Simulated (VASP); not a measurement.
An input for Quantum ESPRESSO's pw.x (written as the equivalent of a VASP run, and not itself run):

```
&CONTROL
  calculation = 'vc-relax'
  pseudo_dir = './pseudo'
  outdir = './out'
  tprnfor = .true.
  tstress = .true.
  nstep = 60
  forc_conv_thr = 0.00039
/
&SYSTEM
  ibrav = 0
  nat = 2
  ntyp = 1
  ecutwfc = 72
  occupations = 'smearing'
  smearing = 'gaussian'
  degauss = 0.003675
  input_dft = 'vdw-df-obk8'
/
&ELECTRONS
  conv_thr = 7.3e-08
  electron_maxstep = 100
/
&IONS
/
&CELL
/
ATOMIC_SPECIES
  Sn 118.710 Sn.upf
CELL_PARAMETERS angstrom
     0.0000000    3.2445000    3.2445000
     3.2445000    0.0000000    3.2445000
     3.2445000    3.2445000    0.0000000
ATOMIC_POSITIONS crystal
  Sn   0.0000000  0.0000000  0.0000000
  Sn   0.2500000  0.2500000  0.2500000
K_POINTS automatic
  6 6 6 0 0 0
```

Q: Write the VASP files for the same calculation (optB88-vdW).

A: This is not unique; one that fits is 
**INCAR**
```
! general
SYSTEM    =  Sn
PREC      =  Accurate
ENCUT     =  520   ! plane-wave cut-off (eV)
LREAL     =  .FALSE.
LASPH     =  .TRUE.   ! aspherical one-centre terms

! electronic loop
EDIFF     =  1E-6   ! SCF stop (eV)
NELM      =  100   ! most electronic steps
ALGO      =  Normal   ! blocked Davidson
LMAXMIX   =  4

! smearing
ISMEAR    =  0   ! Gaussian
SIGMA     =  0.05

! functional
GGA       =  BO
LUSE_VDW  =  .TRUE.
AGGAC     =  0.0
PARAM1    =  0.1833333333
PARAM2    =  0.22

! ions
IBRION    =  2
NSW       =  60   ! most ionic steps
ISIF      =  3   ! ions, shape and volume
EDIFFG    =  -0.01

! output
LWAVE     =  .FALSE.
LCHARG    =  .FALSE.
```

File POSCAR:
```
Sn
1
    0.0000000000     3.2445000000     3.2445000000
    3.2445000000     0.0000000000     3.2445000000
    3.2445000000     3.2445000000     0.0000000000
Sn
2
Direct
  0.0000000000   0.0000000000   0.0000000000
  0.2500000000   0.2500000000   0.2500000000
```

KPOINTS:
```
Automatic mesh
0
Gamma
  6 6 6
0 0 0
```

POTCAR, in this order: Sn_d (PBE.64 set). Program: vasp_std.

Limits of the translation: the potentials are each code's own (VASP's PAW set, PseudoDojo norm-conserving files in pw.x), so ENCUT and ecutwfc are chosen apart and not converted; conv_thr bounds pw.x's estimated SCF error, while EDIFF bounds the energy change between steps; forc_conv_thr acts on force components and is met together with etot_conv_thr.

The compound is Sn in the diamond structure, grey tin, stable below 13 °C. This run relaxes it. Symmetry was kept, so distortions that lower it aren't found.
